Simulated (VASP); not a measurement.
# Gap, carriers and strain in AgF

Wanted: where the band edges of AgF lie, how heavy the carriers are and how strain moves the gap. The cell is generated by rule, not measured, and may not be a known phase.

Method: PBE; plane waves and PAW (Ag, F), in the first sound run; inputs show where later runs differ, in VASP 6.6.1.

The structure was built from a prototype and need not be the compound's stable phase.

### Step 1. Set-up

The structure is cubic, space group Pm-3m (No. 221). The conventional cell has a = 3.007 Å, b = 3.007 Å, c = 3.007 Å, α = 90.00°, β = 90.00°, γ = 90.00°. Ag has 8 F at 2.60 Å nearest. Nearest to F lie 8 Ag at 2.60 Å. Farther neighbours and most contacts between anions are not listed.

Coordinates:

```xyz
2
Lattice="3.0068 0.0000 0.0000 0.0000 3.0068 0.0000 0.0000 0.0000 3.0068" Properties=species:S:1:pos:R:3 pbc="T T T"
Ag    0.0000    0.0000    0.0000
F     1.5034    1.5034    1.5034
```

### Step 2. Relaxation of the atoms

The cell is kept as given; the atoms are relaxed first, so that no residual force shifts the band edges.

Contents of INCAR:

```
SYSTEM = AgF
PREC = Accurate
ENCUT = 520
EDIFF = 1E-06
NELM = 100
ISMEAR = 0
SIGMA = 0.02
LREAL = .FALSE.
ALGO = Normal
GGA = PE
NBANDS = 15
LORBIT = 11
LWAVE = .FALSE.
LCHARG = .FALSE.
KPAR = 4
IBRION = 2
NSW = 40
ISIF = 2
EDIFFG = -0.005
```

Contents of POSCAR:

```
AgF
1.0
    3.0068400000      0.0000000000      0.0000000000
    0.0000000000      3.0068400000      0.0000000000
    0.0000000000      0.0000000000      3.0068400000
Ag F
1 1
Direct
    0.0000000000      0.0000000000      0.0000000000
    0.5000000000      0.5000000000      0.5000000000
```

Contents of KPOINTS:

```
Automatic mesh
0
Gamma
10 10 10
0 0 0
```

The projector-augmented-wave data sets are Ag and F (PBE family, release 64).

Run with:

```console
$ mpirun -np 4 vasp_std
```

The program printed:

```text
[banner, memory and clock lines left out]
running    4 mpi-ranks, on    1 nodes
 distrk:  each k-point on    1 cores,    4 groups
 distr:  one band on    1 cores,    1 groups

 POSCAR found type information on POSCAR AgF
 POSCAR found :  2 types and       2 ions
 LDA part: xc-table for (Slater+PW92), standard interpolation
 POSCAR, INCAR and KPOINTS ok, starting setup
 FFT: planning ... GRIDC
 FFT: planning ... GRID_SOFT
 FFT: planning ... GRID
 WAVECAR not read
 entering main loop
       N       E                     dE             d eps       ncg     rms          rms(c)
DAV:   1     0.989788467516E+02    0.98979E+02   -0.98905E+03  1752   0.116E+03
DAV:   2    -0.486384622427E+01   -0.10384E+03   -0.95592E+02  1939   0.268E+02
DAV:   3    -0.730874150024E+01   -0.24449E+01   -0.24391E+01  1960   0.436E+01
DAV:   4    -0.731715448535E+01   -0.84130E-02   -0.84128E-02  2072   0.270E+00
DAV:   5    -0.731720637767E+01   -0.51892E-04   -0.51892E-04  1960   0.216E-01    0.612E+00
DAV:   6    -0.644847516784E+01    0.86873E+00   -0.25336E+00  1827   0.210E+01    0.481E+00
DAV:   7    -0.638058983583E+01    0.67885E-01   -0.21502E-01  1694   0.711E+00    0.257E+00
DAV:   8    -0.636740209305E+01    0.13188E-01   -0.91551E-02  1862   0.311E+00    0.718E-01
DAV:   9    -0.636496982032E+01    0.24323E-02   -0.60566E-03  1848   0.105E+00    0.642E-02
DAV:  10    -0.636504017524E+01   -0.70355E-04   -0.21522E-04  1827   0.144E-01    0.197E-02
DAV:  11    -0.636504392395E+01   -0.37487E-05   -0.50627E-06  2009   0.209E-02    0.618E-03
DAV:  12    -0.636504431450E+01   -0.39055E-06   -0.32074E-07  1141   0.962E-03
   1 F= -.63650443E+01 E0= -.63649518E+01  d E =-.636504E+01
 curvature:   0.00 expect dE= 0.000E+00 dE for cont linesearch  0.000E+00
 trial: gam= 0.00000 g(F)=  0.000E+00 g(S)=  0.000E+00 ort = 0.000E+00 (trialstep = 0.100E+01)
 search vector abs. value=  0.100E-09
 reached required accuracy - stopping structural energy minimisation
```

Run time: 6.8 s. Hardware: 4 MPI ranks of AMD EPYC 7R43, shared host; peak memory 0.49 GiB.

Lines that name or quote the potential files are left out of all logs, and their timing lines are given in words.

Parts of OUTCAR (step 2):

```text
ion  position               nearest neighbor table
   1  0.000  0.000  0.000-   2 2.60   2 2.60   2 2.60   2 2.60   2 2.60   2 2.60   2 2.60   2 2.60

  LATTYP: Found a simple cubic cell.
 ALAT       =     3.0068400000

 Subroutine GETGRP returns: Found 48 space group operations
 (whereof 48 operations were pure point group operations)

The static configuration has the point symmetry O_h .

 Found     56 irreducible k-points:

   k-points           NKPTS =     56   k-points in BZ     NKDIM =     56   number of bands    NBANDS=     15

   dimension x,y,z NGX =    24 NGY =   24 NGZ =   24
   dimension x,y,z NGXF=    48 NGYF=   48 NGZF=   48

   ENCUT  =  520.0 eV  38.22 Ry    6.18 a.u.   5.59  5.59  5.59*2*pi/ulx,y,z

   NELECT =      18.0000    total number of electrons

 k-points in reciprocal lattice and weights: Automatic mesh
   0.00000000  0.00000000  0.00000000       0.001
   0.10000000  0.00000000  0.00000000       0.006
   0.20000000  0.00000000  0.00000000       0.006
   0.30000000  0.00000000  0.00000000       0.006
   0.40000000  0.00000000  0.00000000       0.006
   0.50000000  0.00000000  0.00000000       0.003
   0.10000000  0.10000000  0.00000000       0.012
   0.20000000  0.10000000  0.00000000       0.024
   0.30000000  0.10000000  0.00000000       0.024
[...]
0.50000000  0.50000000  0.40000000       0.006
   0.50000000  0.50000000  0.50000000       0.001

 average (electrostatic) potential at core
       1 -72.6142       2 -74.3684

 E-fermi :   3.5894

 k-point     1 :       0.0000    0.0000    0.0000
  band No.  band energies     occupation
    ...
      6       1.1399      2.00000
      7       2.8151      2.00000
      8       2.8151      2.00000
      9       2.8151      2.00000
     10       3.0856      2.00000
     11      20.2976      0.00000
     12      20.2976      0.00000
     13      20.2976      0.00000
     14      20.3113      0.00000
     15      20.3113      0.00000

 k-point     2 :       0.1000    0.0000    0.0000
  band No.  band energies     occupation
    ...
      6       1.3039      2.00000
      7       2.8212      2.00000
      8       2.8842      2.00000
      9       2.8842      2.00000
     10       3.5795      1.51537
     11      18.1322      0.00000
     12      20.2604      0.00000
     13      20.3400      0.00000
     14      20.3400      0.00000
     15      22.2411      0.00000

 k-point     3 :       0.2000    0.0000    0.0000
  band No.  band energies     occupation
    ...
      5       0.9681      2.00000
      6       1.7276      2.00000
      7       2.8373      2.00000
      8       3.0432      2.00000
      9       3.0432      2.00000
     10       4.5797      0.00000
     11      15.7951      0.00000
     12      20.1177      0.00000
     13      20.4203      0.00000
     14      20.4203      0.00000
    ...

  Total        0.3184704      0.3184704      0.3184704     -0.0000000     -0.0000000      0.0000000
  in kB       18.7693241     18.7693241     18.7693241     -0.0000000     -0.0000000      0.0000000
  external PRESSURE =      18.7693241 kB  Pullay stress =       0.0000000 kB

  energy-cutoff  :      520.00
  volume of cell :       27.19
      direct lattice vectors                 reciprocal lattice vectors
     3.006840000  0.000000000  0.000000000     0.332575062  0.000000000  0.000000000
     0.000000000  3.006840000  0.000000000     0.000000000  0.332575062  0.000000000
     0.000000000  0.000000000  3.006840000     0.000000000  0.000000000  0.332575062

 POSITION                                       TOTAL-FORCE (eV/Angst)
 -----------------------------------------------------------------------------------
      0.00000      0.00000      0.00000         0.000000      0.000000      0.000000
      1.50342      1.50342      1.50342         0.000000      0.000000      0.000000
 -----------------------------------------------------------------------------------
    total drift:                                0.000000      0.000000     -0.000000

  FREE ENERGIE OF THE ION-ELECTRON SYSTEM (eV)
  ---------------------------------------------------
  free  energy   TOTEN  =        -6.3650443145 eV

  energy  without entropy=       -6.3648593688  energy(sigma->0) =       -6.36495184

 reached required accuracy - stopping structural energy minimisation

 total charge
# of ion       s       p       d       tot
------------------------------------------
    1        0.170   0.125   9.378   9.673
    2        1.746   4.262   0.000   6.009
--------------------------------------------------
tot          1.916   4.388   9.378  15.681

[... 3 further parts left out ...]
```

CONTCAR:

```
AgF
   1.00000000000000
     3.0068400000000000    0.0000000000000000    0.0000000000000000
     0.0000000000000000    3.0068400000000000    0.0000000000000000
     0.0000000000000000    0.0000000000000000    3.0068400000000000
  Ag              F
     1     1
Direct
     0.0000000000000000    0.0000000000000000    0.0000000000000000
     0.5000000000000000    0.5000000000000000    0.5000000000000000
```

The run keeps the 48 symmetry operations of its start, so it cannot find a distortion of lower symmetry.

The forces vanish from the start, and no atom moves.

Numbers from this step:

```
SCF cycles              : 12
electrons               : 18
bands                   : 15
irreducible k-points    : 56
symmetry operations     : 48
free energy (TOTEN)     : -6.365 eV
energy at zero smearing : -6.365 eV
Fermi energy            : 3.589 eV
pressure                : 1.877 GPa
metallic                : yes
```

### Step 3. Bands on a dense mesh

A dense even mesh and a path are solved together, since either alone can miss a band edge.

INCAR, as its differences from that of step 2:

```diff
@@ -10,3 +10,3 @@
 GGA = PE
-NBANDS = 15
+NBANDS = 21
 LORBIT = 11
@@ -15,5 +15,2 @@
 KPAR = 4
-IBRION = 2
-NSW = 40
 ISIF = 2
-EDIFFG = -0.005
```

POSCAR is that of step 2.

Contents of KPOINTS:

```
Automatic mesh
0
Gamma
14 14 14
0 0 0
```

Contents of KPOINTS_OPT:

```
Line mode
24
Line-mode
Reciprocal
  0.00000000   0.00000000   0.00000000 GAMMA
  0.00000000   0.50000000   0.00000000 X

  0.00000000   0.50000000   0.00000000 X
  0.50000000   0.50000000   0.00000000 M

  0.50000000   0.50000000   0.00000000 M
  0.00000000   0.00000000   0.00000000 GAMMA

  0.00000000   0.00000000   0.00000000 GAMMA
  0.50000000   0.50000000   0.50000000 R

  0.50000000   0.50000000   0.50000000 R
  0.00000000   0.50000000   0.00000000 X

  0.50000000   0.50000000   0.00000000 M
  0.50000000   0.50000000   0.50000000 R
```

Run with:

```console
$ mpirun -np 4 vasp_std
```

The program printed:

```text
[... set-up lines as in an earlier step ...]
 entering main loop
       N       E                     dE             d eps       ncg     rms          rms(c)
DAV:   1     0.109237941145E+03    0.10924E+03   -0.92045E+03  5072   0.835E+02
DAV:   2    -0.374840186423E+01   -0.11299E+03   -0.10238E+03  5763   0.229E+02
DAV:   3    -0.730252308352E+01   -0.35541E+01   -0.35328E+01  6009   0.396E+01
DAV:   4    -0.731622560297E+01   -0.13703E-01   -0.13701E-01  5683   0.270E+00
DAV:   5    -0.731632123190E+01   -0.95629E-04   -0.95628E-04  5976   0.215E-01    0.612E+00
DAV:   6    -0.644894630117E+01    0.86737E+00   -0.13410E+00  5560   0.150E+01    0.477E+00
DAV:   7    -0.638188658409E+01    0.67060E-01   -0.15170E-01  5680   0.488E+00    0.256E+00
DAV:   8    -0.636744511954E+01    0.14441E-01   -0.83439E-02  5825   0.224E+00    0.714E-01
DAV:   9    -0.636529238794E+01    0.21527E-02   -0.38497E-03  5865   0.650E-01    0.767E-02
DAV:  10    -0.636536425652E+01   -0.71869E-04   -0.14578E-04  5850   0.866E-02    0.273E-02
DAV:  11    -0.636536703052E+01   -0.27740E-05   -0.53011E-06  5810   0.169E-02    0.345E-03
DAV:  12    -0.636536730200E+01   -0.27148E-06   -0.32769E-07  3598   0.566E-03
   1 F= -.63653673E+01 E0= -.63653363E+01  d E =-.619921E-04
 Start KPOINTS_OPT (optional k-point list driver)
k-point batch [1-120\144]
       N       E                     dE             ncg
DAV:   1     0.131492677860E+05   -0.53100E+05     5048
DAV:   2    -0.720804536802E+03   -0.13870E+05     5792
DAV:   3    -0.115643080547E+04   -0.43563E+03     6061
DAV:   4    -0.115821030050E+04   -0.17795E+01     5685
DAV:   5    -0.115822362949E+04   -0.13329E-01     6087
DAV:   6    -0.115822379058E+04   -0.16109E-03     5681
DAV:   7    -0.115822379262E+04   -0.20419E-05     5052
DAV:   8    -0.115822379285E+04   -0.22319E-06     3971
k-point batch [121-144\144]
       N       E                     dE             ncg
DAV:   1     0.598394505958E+05   -0.18188E+05     1008
DAV:   2     0.570563922479E+05   -0.27831E+04     1163
DAV:   3     0.569768951621E+05   -0.79497E+02     1238
DAV:   4     0.569765977000E+05   -0.29746E+00     1178
DAV:   5     0.569765953604E+05   -0.23396E-02     1228
DAV:   6     0.569765953308E+05   -0.29534E-04     1171
DAV:   7     0.569765953305E+05   -0.36821E-06     1020
```

Wall time 26 s (4 MPI ranks); peak memory 0.74 GiB.

Parts of OUTCAR (step 3):

```text
The static configuration has the point symmetry O_h .

 Found    120 irreducible k-points:

   k-points           NKPTS =    120   k-points in BZ     NKDIM =    120   number of bands    NBANDS=     21

   NELECT =      18.0000    total number of electrons

 E-fermi :   3.6012

 k-point     1 :       0.0000    0.0000    0.0000
  band No.  band energies     occupation
    ...
      6       1.1433      2.00000
      7       2.8231      2.00000
      8       2.8231      2.00000
      9       2.8231      2.00000
     10       3.0877      2.00000
     11      20.2999      0.00000
     12      20.2999      0.00000
     13      20.2999      0.00000
     14      20.3140      0.00000
     15      20.3140      0.00000
    ...

 k-point     2 :       0.0714    0.0000    0.0000
  band No.  band energies     occupation
    ...
      6       1.2320      2.00000
      7       2.8262      2.00000
      8       2.8595      2.00000
      9       2.8595      2.00000
     10       3.3605      2.00000
     11      18.7773      0.00000
     12      20.2878      0.00000
     13      20.3227      0.00000
     14      20.3227      0.00000
     15      21.7139      0.00000
    ...

  Total        0.3247830      0.3247830      0.3247830      0.0000000     -0.0000000      0.0000000
  in kB       19.1413664     19.1413664     19.1413664      0.0000000     -0.0000000      0.0000000
  external PRESSURE =      19.1413664 kB  Pullay stress =       0.0000000 kB

  FREE ENERGIE OF THE ION-ELECTRON SYSTEM (eV)
  ---------------------------------------------------
  free  energy   TOTEN  =        -6.3653673020 eV

  energy  without entropy=       -6.3653053099  energy(sigma->0) =       -6.36533631

 total charge
# of ion       s       p       d       tot
------------------------------------------
    1        0.168   0.125   9.381   9.673
    2        1.746   4.263   0.000   6.009
--------------------------------------------------
tot          1.914   4.389   9.381  15.683

[... 7 parts as in an earlier step ...]

[... 6 further parts left out ...]
```

This step gave:

- bands: 21
- irreducible k-points: 120
- Fermi energy: 3.601 eV
- pressure: 1.914 GPa

The electronic bands at the labelled points (eV, zero at the Fermi level; # counts the bands kept):

| point | #5 | #6 | #7 | #8 | #9 | #10 |
| --- | --- | --- | --- | --- | --- | --- |
| Γ | -2.46 | -0.78 | -0.78 | -0.78 | -0.51 | 16.70 |
| 0.52 of the way | -1.54 | -0.74 | -0.45 | -0.45 | 1.70 | 10.75 |
| X | -0.71 | -0.68 | -0.22 | -0.22 | 5.29 | 5.62 |
| 0.52 of the way | -1.30 | -1.03 | -0.65 | -0.62 | 5.72 | 7.24 |
| M | -1.97 | -1.29 | -1.29 | -0.29 | 6.60 | 9.05 |
| 0.48 of the way | -1.21 | -1.17 | -1.06 | -0.43 | 3.34 | 11.26 |
| Γ | -2.46 | -0.78 | -0.78 | -0.78 | -0.51 | 16.70 |
| 0.48 of the way | -1.61 | -1.30 | -0.46 | -0.46 | 3.70 | 11.90 |
| R | -0.26 | 0.01 | 0.01 | 0.01 | 8.36 | 8.36 |
| 0.52 of the way | -1.48 | -1.13 | -0.45 | -0.11 | 5.86 | 7.76 |
| X | -0.71 | -0.68 | -0.22 | -0.22 | 5.29 | 5.62 |
| jump to M | -1.97 | -1.29 | -1.29 | -0.29 | 6.60 | 9.05 |
| 0.48 of the way | -0.64 | -0.64 | -0.58 | -0.28 | 7.05 | 8.77 |
| R | -0.26 | 0.01 | 0.01 | 0.01 | 8.36 | 8.36 |

Of the projections kept (Ag, F), the largest for each band there; the rest of the weight can lie on other orbitals:

| point | #5 | #6 | #7 | #8 | #9 | #10 |
| --- | --- | --- | --- | --- | --- | --- |
| Γ | F 0.98 | Ag 1.00 | Ag 1.00 | Ag 1.00 | Ag 0.86 | Ag 0.81 |
| X | Ag 1.00 | Ag 0.83 | Ag 0.67 | Ag 0.67 | Ag 0.85 | Ag 0.66 |
| M | Ag 0.98 | Ag 1.00 | Ag 1.00 | Ag 1.00 | Ag 1.00 | Ag 0.64 |
| Γ | F 0.98 | Ag 1.00 | Ag 1.00 | Ag 1.00 | Ag 0.86 | Ag 0.81 |
| R | Ag 1.00 | Ag 0.64 | Ag 0.64 | Ag 0.64 | Ag 1.00 | Ag 1.00 |
| X | Ag 1.00 | Ag 0.83 | Ag 0.67 | Ag 0.67 | Ag 0.85 | Ag 0.66 |

The electronic bands as a text plot (rows in eV, shown from -5.2 to 5.6 only):

```
    5.4 |       **        *               *             **
    4.9 |
    4.5 |                  *             *
    4.0 |      *
    3.6 |                   *           *
    3.1 |     *              *
    2.7 |                              *
    2.2 |    *                        *
    1.8 |                     *
    1.3 |   *                        *
    0.9 |  *                   *
    0.4 |                       *   *
    0.0 | *    **                  *       ***************     **
   -0.5 |* **** *******************   ***** *********************
   -0.9 |*************   ***************  **      ******** ** *
   -1.4 |    *      **********          ***        ****   ** *
   -1.8 |  **        ******   **     ****           **     **
   -2.3 |**      ********************                 *** *
   -2.7 |********  **     **********                 **  **
   -3.2 | *  ******           ***   ***             *  *** *
   -3.6 |  *       *************     ******        * **     *
   -4.1 |   *        ** ******           ****     ***     *****
   -4.5 |    *     **                      ***********       ****
   -5.0 |     *****                                   ****
         Γ      X      M          Γ            R        X|M     R
```

At 1.9 GPa the cell is away from the equilibrium volume of this level: left free, it would expand.

[end of part 1 of 3]

[Lines on the potential files, build, host, timing and source positions are cut from VASP's logs without a mark.]

[Logs are printed without paths, hosts, clocks, repeated set-up lines and the standing remarks that a program may print on its own settings, such as how far it seeks lower states.]

[Hosts, paths, dates, database ids (printed as entryN), source tags and the programs' standing remarks are cut or masked in the printed files.]

[In band tables of VASP the shares of atoms and orbitals are scaled to a sum of 1 inside the atoms' spheres.]
